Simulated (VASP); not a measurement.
```yaml
crystal:
  lattice:
    - [-1.64192, 1.64192, 1.64192]
    - [1.64192, -1.64192, 1.64192]
    - [1.64192, 1.64192, -1.64192]
  atoms:
    - { symbol: Ta, position: [0.00000, 0.00000, 0.00000] }
```

All values below come from PBEsol GGA, VASP's PBE PAW potentials (set 64) (plane waves; VASP). Run with 480 eV cut-off, 18×18×18 Γ-centred mesh, first-order Methfessel-Paxton smearing of 0.10 eV, potentials Ta_pv.

Unless said otherwise, spin-orbit coupling is left out, though it shifts the bands of the heavy elements here.

Each row applies one change to this cell, which was relaxed at other settings and keeps the small stress of the first row; at a fixed cut-off the stress holds a Pulay part, so it need not integrate to ΔE exactly. Stress is in GPa, positive when the cell is compressed.

| change | ΔE (meV/atom) | σxx | σyy | σzz | largest shear component, with its sign (GPa) | largest force (eV/Å) |
|---|---|---|---|---|---|---|
| none | 0.0 | -0.50 | -0.50 | -0.50 | 0.00 | 0.000 |
| uniaxial strain of +0.5 % along z | 0.6 | -1.36 | -1.36 | -1.81 | 0.00 | 0.000 |
| uniaxial strain of -0.5 % along z | 0.1 | 0.37 | 0.37 | 0.87 | 0.00 | 0.000 |
| uniaxial strain of +1.0 % along z | 1.8 | -2.19 | -2.19 | -3.12 | 0.00 | 0.000 |
| uniaxial strain of -1.0 % along z | 1.0 | 1.24 | 1.24 | 2.33 | 0.00 | 0.000 |
| uniaxial strain of +1.5 % along z | 3.8 | -2.98 | -2.98 | -4.45 | 0.00 | 0.000 |
| uniaxial strain of -1.5 % along z | 2.7 | 2.14 | 2.14 | 3.89 | 0.00 | 0.000 |
| uniaxial strain of +2.0 % along z | … | … | … | … | … | … |
| uniaxial strain of -2.0 % along z | … | … | … | … | … | … |
| uniaxial strain of +2.5 % along z | 10.1 | -4.43 | -4.43 | -7.09 | 0.00 | 0.000 |
| uniaxial strain of -2.5 % along z | 8.8 | 4.11 | 4.11 | 7.16 | 0.00 | 0.000 |
| uniaxial strain of +3.0 % along z | 14.3 | -5.11 | -5.11 | -8.38 | 0.00 | 0.000 |
| uniaxial strain of -3.0 % along z | 13.2 | 5.15 | 5.15 | 8.89 | 0.00 | 0.000 |

Question: What belongs in the gaps?

Answer: 
- uniaxial strain of -2.0 % along z, ΔE (meV/atom): 5.3
- uniaxial strain of -2.0 % along z, σxx: 3.10
- uniaxial strain of -2.0 % along z, σyy: 3.10
- uniaxial strain of -2.0 % along z, σzz: 5.50
- uniaxial strain of -2.0 % along z, largest shear component, with its sign (GPa): 0.00
- uniaxial strain of -2.0 % along z, largest force (eV/Å): 0.000
- uniaxial strain of +2.0 % along z, ΔE (meV/atom): 6.6
- uniaxial strain of +2.0 % along z, σxx: -3.72
- uniaxial strain of +2.0 % along z, σyy: -3.72
- uniaxial strain of +2.0 % along z, σzz: -5.78
- uniaxial strain of +2.0 % along z, largest shear component, with its sign (GPa): 0.00
- uniaxial strain of +2.0 % along z, largest force (eV/Å): 0.000

Failed runs are left out, and for metals the shear rows, which the mesh's noise covers.

The compound is Ta in the bcc structure.
